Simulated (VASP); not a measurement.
B9CN9O2, 21 atoms in the cell. The cell holds a slab with vacuum, 21 atoms: a = 7.530 Å, b = 7.530 Å, c = 13.000 Å, α = 90.00°, β = 90.00°, γ = 120.00°. The cell was built by a generator and needn't be a form met in nature.

- Program: VASP 6.6.1
- Task: single point
- Functional: PBEsol
- Potentials or basis: VASP PAW PBE potentials, release 64 (B, N, C, O)
- Cutoff: 520 eV
- k mesh: 2 × 2 × 1
- Occupations: fermi-dirac, width 0.02 eV
- Spin: no spin polarisation
- Dipole correction: no
- Further INCAR settings: LREAL = Auto; ALGO = Fast; EDIFF = 1e-07; NBANDS = 60

Potentials or basis: VASP PAW PBE potentials, release 64 (B, N, C, O).

The run is started by

```sh
$ cat potpaw_PBE.64/B/POTCAR potpaw_PBE.64/N/POTCAR potpaw_PBE.64/C/POTCAR potpaw_PBE.64/O/POTCAR > POTCAR
$ mpirun -np 1 vasp_std > vasp.out
```

Hardware: 1 thread of Intel(R) Xeon(R) Platinum 8259CL CPU @ 2.50GHz (Skylake/Cascade Lake) (shared host).

Q: Estimate the wall time of this run.

A: Wall time 6.1 min on 1 thread of Intel(R) Xeon(R) Platinum 8259CL CPU @ 2.50GHz (Skylake/Cascade Lake), on a shared host, peak memory 0.72 GiB. Counts: scf iterations 25, k points 4.
